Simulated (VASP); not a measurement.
# Mg32O32F (a cell with a defect) in VASP: a series of runs

The runs below take Mg32O32F (a cell with a defect) through single point, with r2SCAN, PBEsol.

Program: VASP 6.6.1. These are calculated values, not measurements. Logs are shortened: lines on timing, memory, paths and dates and some standing lists are left out, and cuts for length are marked.

### Step 1. The cell of the first run

The cell holds a defect, 65 atoms: a = 8.429 Å, b = 8.429 Å, c = 8.429 Å, α = 90.00°, β = 90.00°, γ = 90.00°.

### Step 2. Single point, r2SCAN

POSCAR reads:

```
Mg32O32F
1.0
    8.4288080000      0.0000000000      0.0000000000
    0.0000000000      8.4288080000      0.0000000000
    0.0000000000      0.0000000000      8.4288080000
O Mg F
32 32 1
Direct
    0.2496410000      0.9956140000      0.9955010000
    0.2495090000      0.9993690000      0.5004370000
    0.2495140000      0.5005440000      0.9992570000
    0.2264190000      0.5235800000      0.5235210000
    0.7502250000      0.9998340000      0.9997100000
    0.7544030000      0.9956150000      0.5002410000
    0.7544130000      0.5003560000      0.9954960000
    0.7506410000      0.5005250000      0.5004030000
    0.9958810000      0.2493830000      0.9955000000
    0.9996340000      0.2492450000      0.5004330000
    0.0000960000      0.7499560000      0.9997060000
    0.9958910000      0.7541420000      0.5002400000
    0.5008060000      0.2492660000      0.9992610000
    0.5238440000      0.2261860000      0.5234900000
    0.5006150000      0.7541470000      0.9954980000
    0.5007710000      0.7503630000      0.5003980000
    0.9958740000      0.9956080000      0.2492680000
    0.0000810000      0.9998180000      0.7498430000
    0.9996340000      0.5005510000      0.2491340000
    0.9958710000      0.5003650000      0.7540360000
    0.5008090000      0.9993750000      0.2491370000
    0.5006290000      0.9956200000      0.7540400000
    0.5239020000      0.5236220000      0.2260450000
    0.5007860000      0.5005190000      0.7502610000
    0.2262740000      0.2260140000      0.2259250000
    0.2495110000      0.2492550000      0.7502070000
    0.2495300000      0.7503050000      0.2491520000
    0.2496430000      0.7541670000      0.7540430000
    0.7505820000      0.2492710000      0.2491560000
    0.7544320000      0.2493740000      0.7540420000
    0.7544320000      0.7541710000      0.2492610000
    0.7502070000      0.7499450000      0.7498200000
    0.0000390000      0.9997750000      0.9996530000
    0.9990830000      0.9988120000      0.4993420000
    0.9990750000      0.4994630000      0.9986960000
    0.9971130000      0.5029500000      0.5028440000
    0.4997280000      0.9988050000      0.9986920000
    0.5032120000      0.9968550000      0.5028400000
    0.5032190000      0.5029600000      0.9967400000
    0.5040920000      0.5038060000      0.5037010000
    0.2470730000      0.2468070000      0.9967190000
    0.2462940000      0.2460250000      0.5036280000
    0.2505730000      0.7509480000      0.9986870000
    0.2470430000      0.7528630000      0.5028540000
    0.7512210000      0.2503170000      0.9986750000
    0.7531410000      0.2467750000      0.5028510000
    0.7502720000      0.7500150000      0.9996430000
    0.7512320000      0.7509680000      0.4993200000
    0.2470780000      0.9968260000      0.2467050000
    0.2505570000      0.9987970000      0.7508280000
    0.2462530000      0.5037650000      0.2458820000
    0.2470490000      0.5029580000      0.7527840000
    0.7512110000      0.9988020000      0.2501800000
    0.7502770000      0.9997570000      0.7498980000
    0.7531660000      0.5029610000      0.2466760000
    0.7512290000      0.4994550000      0.7508490000
    0.9970880000      0.2468100000      0.2467060000
    0.9990700000      0.2503040000      0.7508300000
    0.9990620000      0.7509560000      0.2501720000
    0.0000250000      0.7500090000      0.7498910000
    0.5040400000      0.2460050000      0.2458810000
    0.5032150000      0.2467820000      0.7527830000
    0.5032240000      0.7528910000      0.2466670000
    0.4997170000      0.7509560000      0.7508360000
    0.3751640000      0.3749180000      0.3747260000
```

INCAR.step1 reads:

```
PREC = Accurate ; ENCUT = 520
ISMEAR = -1 ; SIGMA = 0.05
LREAL = Auto ; LASPH = True
NELM = 100 ; NBANDS = 170
NELECT = 264.0 ; ISYM = 0
GGA = PE ; ALGO = Normal
EDIFF = 1E-4 ; LWAVE = True
LCHARG = False
```

INCAR.step2 reads:

```
PREC = Accurate ; ENCUT = 520
EDIFF = 1E-6 ; ISMEAR = -1
SIGMA = 0.05 ; LREAL = Auto
LASPH = True ; NELM = 100
ALGO = Normal ; ISIF = 2
LWAVE = False ; LCHARG = False
METAGGA = R2SCAN ; LMIXTAU = True
NBANDS = 170 ; NELECT = 264.0
ISYM = 0 ; ISTART = 1
```

KPOINTS reads:

```
Automatic mesh
0
Gamma
  1 1 1
  0.25 0.25 0.25
```

Potentials or basis: VASP PAW PBE potentials, release 64 (O, Mg, F).

On the command line:

```sh
$ cat potpaw_PBE.64/O/POTCAR potpaw_PBE.64/Mg/POTCAR potpaw_PBE.64/F/POTCAR > POTCAR
$ cp INCAR.step1 INCAR
$ mpirun -np 1 vasp_std > vasp.out
$ cp INCAR.step2 INCAR
$ mpirun -np 1 vasp_std > vasp.out
```

OUTCAR:

```text
PREC = Accurate
   ENCUT = 520
   EDIFF = 1E-6
   ISMEAR = -1
   LREAL = Auto
   LASPH = True
   NELM = 100
   ISIF = 2
   METAGGA = R2SCAN
   NELECT = 264.0
   ISYM = 0
   ISTART = 1

 ion  position               nearest neighbor table
   1  0.250  0.996  0.996-  43 2.06  50 2.06  33 2.10  37 2.11  41 2.12  49 2.12
   2  0.250  0.999  0.500-  44 2.08  42 2.08  50 2.11  34 2.11  38 2.14  49 2.14
   3  0.250  0.501  0.999-  52 2.08  51 2.08  43 2.11  35 2.11  39 2.14  41 2.14
   4  0.226  0.524  0.524-  52 1.95  44 1.95  36 1.95  42 2.35  51 2.35  40 2.35
   5  0.750  1.000  1.000-  54 2.11  33 2.11  47 2.11  53 2.11  45 2.11  37 2.11
   6  0.754  0.996  0.500-  48 2.06  34 2.06  54 2.10  53 2.11  46 2.12  38 2.12
[... 72 lines left out ...]
  56  0.751  0.499  0.751-  20 2.06   7 2.06  30 2.11  24 2.11   8 2.11  32 2.11  36 2.94  39 2.94
                            40 2.95  35 2.95  45 2.96  58 2.96  60 2.98  47 2.98  46 2.98  62 2.98
  57  0.997  0.247  0.247-  25 1.95  29 2.08  17 2.12   9 2.12  10 2.14  19 2.14  53 2.94  45 2.94
                            33 2.94  41 2.98  49 2.98  55 2.98  46 2.98  34 2.98  35 2.98  51 3.02
  58  0.999  0.250  0.751-  30 2.06   9 2.06  20 2.11  10 2.11  26 2.11  18 2.11  41 2.94  46 2.94
                            42 2.95  45 2.95  56 2.96  35 2.96  54 2.98  33 2.98  36 2.98  52 2.98
  59  0.999  0.751  0.250-  31 2.06  17 2.06  12 2.11  19 2.11  11 2.11  27 2.11  49 2.94  55 2.94
                            51 2.95  53 2.95  48 2.96  34 2.96  47 2.98  33 2.98  44 2.98  36 2.98
  60  0.000  0.750  0.750-  28 2.10  20 2.10  12 2.10  18 2.11  11 2.11  32 2.11  44 2.94  52 2.94
                            36 2.95  50 2.98  43 2.98  56 2.98  35 2.98  34 2.98  48 2.98  54 2.98
  61  0.504  0.246  0.246-  65 1.88  29 2.08  13 2.08  21 2.08  14 2.35  23 2.35  25 2.35  53 2.95
                            45 2.95  37 2.95  46 3.02  55 3.02  39 3.02  38 3.02  41 3.02  49 3.02
  62  0.503  0.247  0.753-  14 1.95  13 2.08  22 2.12  30 2.12  26 2.14  24 2.14  37 2.94  45 2.94
                            54 2.94  46 2.98  38 2.98  41 2.98  39 2.98  50 2.98  56 2.98  42 3.02
  63  0.503  0.753  0.247-  23 1.95  21 2.08  15 2.12  31 2.12  27 2.14  16 2.14  37 2.94  53 2.94
                            47 2.94  39 2.98  55 2.98  49 2.98  38 2.98  43 2.98  48 2.98  51 3.02
  64  0.500  0.751  0.751-  15 2.06  22 2.06  28 2.11  24 2.11  16 2.11  32 2.11  38 2.94  39 2.94
                            40 2.95  37 2.95  43 2.96  50 2.96  54 2.98  47 2.98  44 2.98  52 2.98
  65  0.375  0.375  0.375-  51 1.88  61 1.88  42 1.88  40 1.88

IMPORTANT INFORMATION: All symmetrisations will be switched off!
NOSYMM: (Re-)initialisation of all symmetry stuff for point group C_1.

----------------------------------------------------------------------------------------

                                     Primitive cell

  volume of cell :     598.8230

  direct lattice vectors                    reciprocal lattice vectors
     8.428808000  0.000000000  0.000000000     0.118640738  0.000000000  0.000000000
     0.000000000  8.428808000  0.000000000     0.000000000  0.118640738  0.000000000
     0.000000000  0.000000000  8.428808000     0.000000000  0.000000000  0.118640738

  length of vectors
     8.428808000  8.428808000  8.428808000     0.118640738  0.118640738  0.118640738

  position of ions in fractional coordinates (direct lattice)
     0.249641000  0.995614000  0.995501000
     0.249509000  0.999369000  0.500437000
     0.249514000  0.500544000  0.999257000
     0.226419000  0.523580000  0.523521000
     0.750225000  0.999834000  0.999710000
     0.754403000  0.995615000  0.500241000
[... 57 lines left out ...]
     0.499717000  0.750956000  0.750836000
     0.375164000  0.374918000  0.374726000

  ion indices of the primitive-cell ions
   primitive index   ion index
                 1           1
                 2           2
                 3           3
                 4           4
                 5           5
                 6           6
[... 57 lines left out ...]
                64          64
                65          65

----------------------------------------------------------------------------------------

 KPOINTS: Automatic mesh

Automatic generation of k-mesh.
 Grid dimensions read from file:
 generate k-points for:    1    1    1

 Generating k-lattice:

  Cartesian coordinates                     Fractional coordinates (reciprocal lattice)
     0.118640738  0.000000000  0.000000000     1.000000000  0.000000000  0.000000000
     0.000000000  0.118640738  0.000000000     0.000000000  1.000000000  0.000000000
     0.000000000  0.000000000  0.118640738     0.000000000  0.000000000  1.000000000

  Length of vectors
     0.118640738  0.118640738  0.118640738

  Shift w.r.t. Gamma in fractional coordinates (k-lattice)
     0.250000000  0.250000000  0.250000000

 Subroutine IBZKPT returns following result:
 ===========================================

 Found      4 irreducible k-points:

 Following reciprocal coordinates:
            Coordinates               Weight
  0.250000  0.250000  0.250000      2.000000
 -0.250000  0.250000  0.250000      2.000000
 -0.250000 -0.250000  0.250000      2.000000
  0.250000 -0.250000  0.250000      2.000000
   k-points           NKPTS =      4   k-points in BZ     NKDIM =      4   number of bands    NBANDS=    170
   number of dos      NEDOS =    301   number of ions     NIONS =     65
   total plane-waves  NPLWV = 262144
   dimension x,y,z NGX =    64 NGY =   64 NGZ =   64
   dimension x,y,z NGXF=   128 NGYF=  128 NGZF=  128
   ions per type =              32  32   1
   NGX,Y,Z   is equivalent  to a cutoff of  12.62, 12.62, 12.62 a.u.
   NGXF,Y,Z  is equivalent  to a cutoff of  25.25, 25.25, 25.25 a.u.
 SYSTEM =  unknown system
   PREC   = accura    normal or accurate (medium, high low for compatibility)
   ISTART =      1    job   : 0-new  1-cont  2-samecut
   ICHARG =      0    charge: 1-file 2-atom 10-const
   ISPIN  =      1    spin polarized calculation?
   LNONCOLLINEAR =      F non collinear calculations
   LSORBIT =      F    spin-orbit coupling
   LASPH  =      T    aspherical Exc in radial PAW
   ENCUT  =  520.0 eV  38.22 Ry    6.18 a.u.  15.67 15.67 15.67*2*pi/ulx,y,z
   NELM   =    100;   NELMIN=  2; NELMDL=  0     # of ELM steps
   EDIFF  = 0.1E-05   stopping-criterion for ELM
   LREAL  =      T    real-space projection
   EDIFFG = 0.1E-04   stopping-criterion for IOM
   NSW    =      0    number of steps for IOM
   IBRION =     -1    ionic relax: 0-MD 1-quasi-New 2-CG
   NFREE  =      0    steps in history (QN), initial steepest desc. (CG)
   ISIF   =      2    stress and relaxation
   ISYM   =      0    0-nonsym 1-usesym 2-fastsym
   POTIM  = 0.5000    time-step for ionic-motion
   TEBEG  =    0.0;   TEEND  =   0.0 temperature during run
   PSTRESS=    0.0 pullay stress
   NELECT =     264.0000    total number of electrons
   NUPDOWN=      -1.0000    fix difference up-down
   EMIN   =  10.00;   EMAX   =-10.00  energy-range for DOS
   EFERMI =   0.00;   METHOD = LEGACY
   ISMEAR =    -1;   SIGMA  =   0.05  broadening in eV -4-tet -1-fermi 0-gaus
   EFERMI_NEDOS =   21; number of points for ismear=-14 and -15
   IALGO  =     38    algorithm
   IMIX   =      4    mixing-type and parameters
     AMIX     =   0.40;   BMIX     =  1.00
     AMIX_MAG =   1.60;   BMIX_MAG =  1.00
  volume/ion in A,a.u.               =       9.21        62.17
  Fermi-wavevector in a.u.,A,eV,Ry     =   1.245977  2.354555 21.122478  1.552458
  Thomas-Fermi vector in A             =   2.380175
   LORBIT       =      0    0 simple, 1 ext, 2 COOP (PROOUT), +10 PAW based schemes
   METAGGA = R2SCAN    functional components
   LHFCALC =     F    Hartree Fock is set to
   AEXX    =    0.0000 exact exchange contribution
   IVDW    =     0    specifies the selected vdW correction
   LEPSILON=     F    determine dielectric tensor
   LRPA    =     F    only Hartree local field effects (RPA)
 non-spin polarized calculation
  energy-cutoff  :      520.00
  volume of cell :      598.82
 maximum number of plane-waves:     16125
 NGX is ok and might be reduce to    64
   NGX = 31   NGY = 31   NGZ = 31

 number of electron     263.9999942 magnetization

 Free energy of the ion-electron system (eV)
  ---------------------------------------------------
  ext. energy  EPLUGINS =         0.00000000
  ---------------------------------------------------
  free energy    TOTEN  =      -513.75802137 eV

  energy without entropy =     -513.75802137  energy(sigma->0) =     -513.75802137

 E-fermi :   4.7827     XC(G=0): -11.6734

 val. band max:        3.5497810975   @ k =   0.2500  -0.2500   0.2500
 cond. band min:       9.3821818578   @ k =   0.2500  -0.2500   0.2500
 fundamental gap:      5.8324007603
 Fermi energy:         4.7826535959

 k-point     1 :       0.2500    0.2500    0.2500
  band No.  band energies     occupation
      1     -21.2577      2.00000
      2     -15.2490      2.00000
      3     -14.9088      2.00000
      4     -14.9087      2.00000
      5     -14.8209      2.00000
      6     -14.6095      2.00000
[... 577 lines left out ...]
    143      12.5174      0.00000
    144      12.8694      0.00000
 [bands above 144 left out]

------------------------ aborting loop because EDIFF is reached ----------------------------------------

  FORCE on cell =-STRESS in cart. coord.  units (eV):
  Direction    XX          YY          ZZ          XY          YZ          ZX
  --------------------------------------------------------------------------------------
  -------------------------------------------------------------------------------------
  Total       17.9406532     17.9336085     17.9408171     -0.0112186     -0.0170565     -0.0174571
  in kB       48.0010071     47.9821588     48.0014458     -0.0300160     -0.0456355     -0.0467073
  external PRESSURE =      47.9948705 kB  Pullay stress =       0.0000000 kB

 VOLUME and BASIS-vectors are now :
 -----------------------------------------------------------------------------
  energy-cutoff  :      520.00
  volume of cell :      598.82
      direct lattice vectors                 reciprocal lattice vectors
     8.428808000  0.000000000  0.000000000     0.118640738  0.000000000  0.000000000
     0.000000000  8.428808000  0.000000000     0.000000000  0.118640738  0.000000000
     0.000000000  0.000000000  8.428808000     0.000000000  0.000000000  0.118640738

 POSITION                                       TOTAL-FORCE (eV/Angst)
 -----------------------------------------------------------------------------------
      2.10418      8.39184      8.39089         0.002394     -0.002292     -0.002088
      2.10306      8.42349      4.21809        -0.009522     -0.008864      0.004734
      2.10311      4.21899      8.42255        -0.009592      0.005826     -0.007235
      1.90844      4.41316      4.41266        -0.042403      0.039891      0.038307
      6.32350      8.42741      8.42636        -0.003021     -0.000613      0.000254
      6.35872      8.39185      4.21644         0.000029      0.000142      0.003747
[... 57 lines left out ...]
      4.21202      6.32966      6.32865        -0.001269      0.012477      0.011364
      3.16219      3.16011      3.15849        -0.007768     -0.010304     -0.011104
 -----------------------------------------------------------------------------------
    total drift:                                0.003839     -0.002066      0.003450

  FREE ENERGIE OF THE ION-ELECTRON SYSTEM (eV)
  ---------------------------------------------------
  free  energy   TOTEN  =      -513.7580213661 eV

  energy  without entropy=     -513.7580213660  energy(sigma->0) =     -513.75802137
```

Run time: 33 min. Hardware: 1 thread of AMD EPYC 7R43 (Zen 3), shared host; peak memory 0.73 GiB.

Results:

```yaml
Free_energy: -513.7580 eV
Largest_force: 0.115 eV/Å
```

Forces on the atoms (eV/Å):
```
O    0.002 -0.002 -0.002
O   -0.010 -0.009  0.005
O   -0.010  0.006 -0.007
O   -0.042  0.040  0.038
O   -0.003 -0.001  0.000
O    0.000  0.000  0.004
O    0.000  0.004  0.000
O    0.011  0.010  0.010
O   -0.003  0.004 -0.001
O   -0.007 -0.012  0.004
O   -0.003 -0.001  0.003
O   -0.002  0.001  0.003
O    0.007 -0.011 -0.006
O    0.039 -0.043  0.041
O    0.002  0.002  0.000
O    0.014  0.010  0.009
O   -0.003 -0.001  0.003
O   -0.002  0.001  0.000
O   -0.006  0.004 -0.013
O    0.000  0.002  0.001
O    0.006 -0.007 -0.011
O    0.001  0.000  0.000
O    0.038  0.041 -0.042
O    0.013  0.009  0.009
O   -0.018 -0.018 -0.018
O   -0.008 -0.013  0.014
O   -0.009  0.014 -0.015
O    0.000 -0.003 -0.001
O    0.013 -0.012 -0.013
O   -0.004  0.001 -0.001
O   -0.003 -0.002  0.001
O   -0.002  0.002  0.004
Mg  -0.001  0.000  0.001
Mg  -0.012 -0.013  0.001
Mg  -0.011  0.000 -0.013
Mg   0.039  0.006  0.006
Mg  -0.002 -0.011 -0.012
Mg   0.008  0.039  0.006
Mg   0.008  0.006  0.039
Mg  -0.067 -0.066 -0.067
Mg  -0.007 -0.008  0.036
Mg   0.059  0.060 -0.058
Mg  -0.002  0.013 -0.012
Mg  -0.004 -0.036  0.005
Mg   0.013  0.000 -0.011
Mg  -0.037 -0.005  0.005
Mg   0.000  0.001  0.000
Mg   0.012  0.011  0.002
Mg  -0.007  0.035 -0.009
Mg  -0.001 -0.011  0.012
Mg   0.059 -0.058  0.059
Mg  -0.004  0.005 -0.037
Mg   0.014 -0.011  0.002
Mg   0.000  0.000  0.001
Mg  -0.039  0.006 -0.007
Mg   0.012  0.001  0.010
Mg   0.036 -0.009 -0.009
Mg  -0.011  0.001  0.012
Mg  -0.010  0.013  0.003
Mg  -0.002  0.001  0.002
Mg  -0.059  0.060  0.059
Mg   0.007 -0.005 -0.038
Mg   0.007 -0.038 -0.006
Mg  -0.001  0.012  0.011
F   -0.008 -0.010 -0.011
```

Caveat: the k points lie up to 0.75 Å⁻¹ apart; the cell carries a net charge on a neutralising background, which shifts energy and pressure; the cell is charged against a uniform background, so pressure and absolute levels hang on convention; the PAW data sets were made with another functional, which shifts forces and pressure a little.

### Step 3. Single point, PBEsol

INCAR reads:

```
SYSTEM = Mg32O32F
  ALGO = Normal
  EDIFF = 1E-6
  ENCUT = 520
  GGA = PS
  ISIF = 2
  ISMEAR = -1
  ISYM = 0
  LASPH = .True.
  LCHARG = .False.
  LREAL = Auto
  LWAVE = .False.
  NBANDS = 170
  NELECT = 264.0
  NELM = 60
  PREC = Accurate
  SIGMA = 0.05
```

KPOINTS is that of step 2.

POSCAR is that of step 2.

Potentials or basis: VASP PAW PBE potentials, release 64 (O, Mg, F).

On the command line:

```sh
$ cat potpaw_PBE.64/O/POTCAR potpaw_PBE.64/Mg/POTCAR potpaw_PBE.64/F/POTCAR > POTCAR
$ mpirun -np 1 vasp_std > vasp.out
```

Wall time 23 min (1 thread of Intel Xeon Platinum 8488C (Sapphire Rapids), shared host); peak memory 0.71 GiB.

Results (log left out):

| Quantity | Value |
| --- | --- |
| Free energy | -395.7594 eV |
| Largest force | 0.045 eV/Å |

Forces on the atoms (eV/Å):
```
O    0.006  0.000  0.000
O   -0.005 -0.010  0.001
O   -0.005  0.002 -0.009
O    0.003 -0.005 -0.007
O   -0.004  0.001  0.002
O   -0.002  0.002  0.000
O   -0.002  0.000  0.002
O    0.012  0.005  0.005
O   -0.001  0.006  0.001
O   -0.007 -0.007  0.000
O    0.000 -0.003  0.004
O    0.001 -0.002  0.000
O    0.001 -0.006 -0.008
O   -0.006  0.002 -0.004
O   -0.001 -0.001  0.002
O    0.009  0.010  0.005
O    0.000  0.001  0.005
O    0.001  0.003 -0.002
O   -0.007  0.000 -0.007
O    0.003 -0.001 -0.001
O    0.001 -0.008 -0.005
O   -0.001  0.002 -0.002
O   -0.007 -0.005  0.004
O    0.007  0.004  0.009
O    0.026  0.027  0.026
O   -0.004 -0.007  0.013
O   -0.005  0.014 -0.009
O    0.003 -0.005 -0.003
O    0.014 -0.006 -0.007
O   -0.006  0.003 -0.004
O   -0.005 -0.004  0.003
O   -0.004 -0.001  0.001
Mg   0.003  0.003  0.003
Mg  -0.003 -0.003 -0.002
Mg  -0.002 -0.002 -0.003
Mg   0.005  0.002  0.002
Mg  -0.003 -0.001 -0.002
Mg   0.002  0.005  0.002
Mg   0.003  0.002  0.004
Mg  -0.019 -0.019 -0.020
Mg  -0.003 -0.003  0.001
Mg   0.011  0.012 -0.012
Mg   0.001  0.004 -0.002
Mg   0.001 -0.002  0.001
Mg   0.003  0.001  0.000
Mg  -0.003  0.000  0.001
Mg  -0.002 -0.003  0.002
Mg   0.002  0.002  0.000
Mg  -0.003  0.001 -0.003
Mg   0.002 -0.001  0.003
Mg   0.012 -0.012  0.012
Mg   0.000  0.001 -0.003
Mg   0.004 -0.001  0.002
Mg  -0.002  0.002 -0.003
Mg  -0.004  0.002 -0.001
Mg   0.002 -0.001  0.002
Mg   0.002 -0.003 -0.003
Mg  -0.002  0.002  0.004
Mg  -0.002  0.004  0.003
Mg   0.002 -0.002 -0.002
Mg  -0.013  0.013  0.012
Mg   0.002  0.000 -0.004
Mg   0.002 -0.004  0.000
Mg  -0.002  0.004  0.003
F   -0.007 -0.010 -0.010
```

Levels at points of the mesh, in eV from the Fermi level:
| k point | band 129 | band 130 | band 131 | band 132 | band 133 | band 134 | band 135 | band 136 |
| --- | --- | --- | --- | --- | --- | --- | --- | --- |
| (0.25, 0.25, 0.25) | -2.04 | -1.45 | -1.34 | -1.33 | 3.59 | 5.13 | 5.13 | 5.21 |

Caveat: the k points lie up to 0.75 Å⁻¹ apart; the cell carries a net charge on a neutralising background, which shifts energy and pressure; the cell is charged against a uniform background, so pressure and absolute levels hang on convention; the PAW data sets were made with another functional, which shifts forces and pressure a little.
